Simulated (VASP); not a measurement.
Output of a VASP run:

File OUTCAR:
```
 ion  position               nearest neighbor table
   1  0.717  0.717  0.717-   7 2.03   5 2.03   6 2.03   8 2.27   9 2.27  10 2.27   4 2.98   3 3.04
                             3 3.04   3 3.04
   2  0.217  0.217  0.217-   8 2.03   9 2.03  10 2.03   7 2.27   5 2.27   6 2.27   3 2.98   4 3.04
                             4 3.04   4 3.04
   3  0.001  0.001  0.001-  10 1.92   9 1.92   8 1.92   6 2.06   5 2.06   7 2.06   2 2.98   1 3.04
                             1 3.04   1 3.04
   4  0.501  0.501  0.501-   6 1.92   5 1.92   7 1.92  10 2.06   9 2.06   8 2.06   1 2.98   2 3.04
                             2 3.04   2 3.04
   5  0.776  0.385  0.133-   4 1.92   1 2.03   3 2.06   2 2.27
   6  0.133  0.776  0.385-   4 1.92   1 2.03   3 2.06   2 2.27
   7  0.385  0.133  0.776-   4 1.92   1 2.03   3 2.06   2 2.27
   8  0.633  0.885  0.276-   3 1.92   2 2.03   4 2.06   1 2.27
   9  0.885  0.276  0.633-   3 1.92   2 2.03   4 2.06   1 2.27
  10  0.276  0.633  0.885-   3 1.92   2 2.03   4 2.06   1 2.27
  LATTYP: Found a trigonal (rhomboedric) cell.
 ALAT       =     5.4711483789
 COS(alpha) =     0.5597654120
 Subroutine PRICEL returns:
 Original cell was already a primitive cell.
 Subroutine GETGRP returns: Found  6 space group operations
The static configuration has the point symmetry C_3 .
 The point group associated with its full space group is C_3v.
The dynamic configuration has the point symmetry C_3 .
 Subroutine INISYM returns: Found  6 space group operations
 Subroutine IBZKPT returns following result:
 Found     19 irreducible k-points:

 Following reciprocal coordinates:
            Coordinates               Weight
  0.000000  0.000000  0.000000      1.000000
  0.200000 -0.000000  0.000000      6.000000
  0.400000  0.000000  0.000000      6.000000
  0.200000  0.200000  0.000000      6.000000
  0.400000  0.200000  0.000000     12.000000
 -0.400000  0.200000 -0.000000     12.000000
 -0.200000  0.200000  0.000000      6.000000
  0.400000  0.400000  0.000000      6.000000
 -0.400000  0.400000  0.000000      6.000000
  0.200000  0.200000  0.200000      2.000000
  0.400000  0.200000  0.200000      6.000000
 -0.400000  0.200000  0.200000      6.000000
 -0.200000  0.200000  0.200000      6.000000
  0.400000  0.400000  0.200000      6.000000
 -0.400000  0.400000  0.200000     12.000000
 -0.200000  0.400000  0.200000     12.000000
 -0.400000 -0.400000  0.200000      6.000000
  0.400000  0.400000  0.400000      2.000000
 -0.400000  0.400000  0.400000      6.000000
   k-points           NKPTS =     19   k-points in BZ     NKDIM =     19   number of bands    NBANDS=     38
   number of dos      NEDOS =    301   number of ions     NIONS =     10
   total plane-waves  NPLWV =  74088
   dimension x,y,z NGX =    42 NGY =   42 NGZ =   42
   dimension x,y,z NGXF=    84 NGYF=   84 NGZF=   84
   ions per type =               2   2   6
   PREC   = accura    normal or accurate (medium, high low for compatibility)
   ISTART =      0    job   : 0-new  1-cont  2-samecut
   ICHARG =      2    charge: 1-file 2-atom 10-const
   ISPIN  =      1    spin polarized calculation?
   LNONCOLLINEAR =      F non collinear calculations
   LSORBIT =      F    spin-orbit coupling
   INIWAV =      1    electr: 0-lowe 1-rand  2-diag
   ENCUT  =  520.0 eV  38.22 Ry    6.18 a.u.  10.17 10.17 10.17*2*pi/ulx,y,z
   NELM   =    100;   NELMIN=  2; NELMDL= -5     # of ELM steps
   EDIFF  = 0.1E-05   stopping-criterion for ELM
   LREAL  =      F    real-space projection
   NLSPLINE    = F    spline interpolate recip. space projectors
   LMAXMIX     =    6 max onsite mixed and CHGCAR
   VOSKOWN=      0    Vosko Wilk Nusair interpolation
   EDIFFG = -.2E-01   stopping-criterion for IOM
   NSW    =     60    number of steps for IOM
   NBLOCK =      1;   KBLOCK =     60    inner block; outer block
   IBRION =      2    ionic relax: 0-MD 1-quasi-New 2-CG
   NFREE  =      1    steps in history (QN), initial steepest desc. (CG)
   ISIF   =      3    stress and relaxation
   ISYM   =      2    0-nonsym 1-usesym 2-fastsym
   TEIN   =    0.0    initial temperature
   TEBEG  =    0.0;   TEEND  =   0.0 temperature during run
   SMASS  =  -3.00    Nose mass-parameter (am)
   PSTRESS=    0.0 pullay stress
...
```

File OSZICAR:
```
...
DAV:   2    -0.877838891003E+02   -0.96366E-04   -0.18232E-03  1480   0.261E-01    0.682E-02
DAV:   3    -0.877838734910E+02    0.15609E-04   -0.71408E-05  2088   0.527E-02    0.228E-02
DAV:   4    -0.877838720433E+02    0.14477E-05   -0.82780E-06  1642   0.202E-02    0.477E-03
DAV:   5    -0.877838723736E+02   -0.33030E-06   -0.92546E-07   740   0.668E-03
   3 F= -.87783872E+02 E0= -.87783872E+02  d E =-.595747E-03
       N       E                     dE             d eps       ncg     rms          rms(c)
DAV:   1    -0.877841729358E+02   -0.30089E-03   -0.39312E-02  1444   0.132E+00    0.103E-01
DAV:   2    -0.877841730548E+02   -0.11898E-06   -0.15916E-03  1444   0.243E-01    0.457E-02
DAV:   3    -0.877841460169E+02    0.27038E-04   -0.82209E-05  2046   0.601E-02    0.130E-02
DAV:   4    -0.877841436896E+02    0.23273E-05   -0.11905E-05  1670   0.216E-02    0.744E-03
DAV:   5    -0.877841431055E+02    0.58415E-06   -0.10964E-06   812   0.712E-03
   4 F= -.87784143E+02 E0= -.87784143E+02  d E =-.270732E-03
       N       E                     dE             d eps       ncg     rms          rms(c)
DAV:   1    -0.877848269799E+02   -0.68329E-03   -0.35367E-01  1444   0.394E+00    0.308E-01
DAV:   2    -0.877848262531E+02    0.72679E-06   -0.14232E-02  1444   0.729E-01    0.136E-01
DAV:   3    -0.877845831412E+02    0.24311E-03   -0.75761E-04  2030   0.181E-01    0.381E-02
DAV:   4    -0.877845660915E+02    0.17050E-04   -0.10418E-04  1718   0.638E-02    0.223E-02
DAV:   5    -0.877845647006E+02    0.13908E-05   -0.11504E-05  1772   0.207E-02    0.555E-03
DAV:   6    -0.877845640458E+02    0.65478E-06   -0.17742E-06  1042   0.917E-03
   5 F= -.87784564E+02 E0= -.87784564E+02  d E =-.691672E-03
       N       E                     dE             d eps       ncg     rms          rms(c)
DAV:   1    -0.877845951726E+02   -0.30472E-04   -0.18184E-02  1444   0.894E-01    0.699E-02
DAV:   2    -0.877845944573E+02    0.71529E-06   -0.73451E-04  1444   0.165E-01    0.306E-02
DAV:   3    -0.877845820032E+02    0.12454E-04   -0.38266E-05  2014   0.408E-02    0.869E-03
DAV:   4    -0.877845808339E+02    0.11693E-05   -0.53822E-06  1440   0.147E-02    0.507E-03
DAV:   5    -0.877845804701E+02    0.36380E-06   -0.62678E-07   740   0.546E-03
   6 F= -.87784580E+02 E0= -.87784580E+02  d E =-.708097E-03
       N       E                     dE             d eps       ncg     rms          rms(c)
DAV:   1    -0.877846621285E+02   -0.81295E-04   -0.11926E-02  1444   0.704E-01    0.373E-02
DAV:   2    -0.877846670645E+02   -0.49360E-05   -0.34897E-04  1460   0.116E-01    0.146E-02
DAV:   3    -0.877846617983E+02    0.52662E-05   -0.25554E-05  2142   0.310E-02    0.762E-03
DAV:   4    -0.877846615239E+02    0.27440E-06   -0.20005E-06   922   0.960E-03
   7 F= -.87784662E+02 E0= -.87784662E+02  d E =-.810538E-04
       N       E                     dE             d eps       ncg     rms          rms(c)
DAV:   1    -0.877848046106E+02   -0.14281E-03   -0.10735E-01  1444   0.211E+00    0.111E-01
DAV:   2    -0.877848489167E+02   -0.44306E-04   -0.31341E-03  1460   0.349E-01    0.437E-02
DAV:   3    -0.877848016969E+02    0.47220E-04   -0.23099E-04  2206   0.929E-02    0.228E-02
DAV:   4    -0.877848004592E+02    0.12377E-05   -0.20918E-05  1704   0.283E-02    0.168E-02
DAV:   5    -0.877848000370E+02    0.42220E-06   -0.27032E-06  1026   0.917E-03
   8 F= -.87784800E+02 E0= -.87784800E+02  d E =-.219567E-03
```

File OUTCAR:
```
------------------------ aborting loop because EDIFF is reached ----------------------------------------
  FORCE on cell =-STRESS in cart. coord.  units (eV):
  Direction    XX          YY          ZZ          XY          YZ          ZX
  --------------------------------------------------------------------------------------
  Total       -0.0254279     -0.0254279     -0.0048351      0.0000000     -0.0000000      0.0000000
  in kB       -0.3870817     -0.3870817     -0.0736040      0.0000000     -0.0000000      0.0000000
  external PRESSURE =      -0.2825891 kB  Pullay stress =       0.0000000 kB
  volume of cell :      105.25
      direct lattice vectors                 reciprocal lattice vectors
     2.571603831  1.484716570  4.594308150     0.194431193  0.112254896  0.072553535
    -2.571603831  1.484716570  4.594308150    -0.194431193  0.112254896  0.072553535
    -0.000000000 -2.969432141  4.594308150     0.000000000 -0.224509792  0.072553559
  FREE ENERGIE OF THE ION-ELECTRON SYSTEM (eV)
  ---------------------------------------------------
  free  energy   TOTEN  =       -87.7848000370 eV

  energy  without entropy=      -87.7848000370  energy(sigma->0) =      -87.78480004

 reached required accuracy - stopping structural energy minimisation
```
(Selected blocks of OUTCAR.)

**POSCAR**
```
LiTaO3
1
    2.5668799126     1.4819892140     4.5987280924
   -2.5668799126     1.4819892140     4.5987280924
    0.0000000000    -2.9639774295     4.5987280928
Li Ta O
2 2 6
Direct
  0.7168521663   0.7168521663   0.7168521663
  0.2168521663   0.2168521663   0.2168521663
  0.0010172813   0.0010172813   0.0010172813
  0.5010172813   0.5010172813   0.5010172813
  0.7758081805   0.3847725518   0.1333628200
  0.1333628200   0.7758081805   0.3847725518
  0.3847725518   0.1333628200   0.7758081805
  0.6333628200   0.8847725518   0.2758081805
  0.8847725518   0.2758081805   0.6333628200
  0.2758081805   0.6333628200   0.8847725518
```

Question: Reconstruct the remaining input files.

Answer: Several could match; the one computed here: the input of the run itself, PBEsol GGA, plane waves, VASP's PBE PAW potentials (set 64).

### INCAR
```
! general
SYSTEM   =  LiTaO3
PREC     =  Accurate
ENCUT    =  520
LREAL    =  .False.
LASPH    =  .True.

! electronic loop
EDIFF    =  1E-6
NELM     =  100
ALGO     =  Normal
LMAXMIX  =  6

! smearing
ISMEAR   =  0
SIGMA    =  0.05

! functional
GGA      =  PS

! ions
IBRION   =  2
NSW      =  60
ISIF     =  3
EDIFFG   =  -0.02

! output
LWAVE    =  .False.
LCHARG   =  .False.
```

KPOINTS:
```
kpoints
0
Gamma
5 5 5
```

POTCAR, in this order: Li_sv Ta_pv O (PBE.64 set). Program: vasp_std.

The structure comes from a computed database's LiTaO3 entry (R3c); how it stands against other phases isn't given here. This run relaxes it. Symmetry was kept, so distortions that lower it aren't found. The start is the result of an earlier pass.
